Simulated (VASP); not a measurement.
Level of theory: r2SCAN meta-GGA, VASP's PBE PAW potentials (set 64) (plane waves; VASP 6.6.1).

A VASP calculation is set up with these files.

### POSCAR
```
Sn
1
    0.0000000000     3.2823281959     3.2823281959
    3.2823281959     0.0000000000     3.2823281959
    3.2823281959     3.2823281959     0.0000000000
Sn
2
Direct
 -0.0038082724  -0.0038082724   0.0038082724
  0.2500000000   0.2500000000   0.2500000000
```

### INCAR
```
SYSTEM = Sn
PREC = Accurate; ENCUT = 480; LREAL = .FALSE.
LASPH = .TRUE.
EDIFF = 1E-7; NELM = 100; ALGO = Normal
LMAXMIX = 4; LMIXTAU = .TRUE.
ISMEAR = 1; SIGMA = 0.1
METAGGA = R2SCAN
ISIF = 2
LWAVE = .FALSE.; LCHARG = .FALSE.
```

File KPOINTS:
```
Automatic mesh
0
Gamma
10 10 10
0 0 0
```

POTCAR, in this order: Sn_d (PBE.64 set). Program: vasp_std.

**Question.** What will the output report for the number of irreducible k-points (NKPTS), number of bands (NBANDS), largest plane-wave count, number of space-group operations, FFT grid (NGX, NGY, NGZ)?

**Answer.** 
```
Property                                       Value
--------------------------------------  ------------
number of irreducible k-points (NKPTS)           171
number of bands (NBANDS)                          18
largest plane-wave count                        1709
number of space-group operations                   8
FFT grid (NGX, NGY, NGZ)                36 × 36 × 36
```

The compound is Sn in the diamond structure, grey tin, stable below 13 °C. This cell was strained or had an atom moved on purpose.
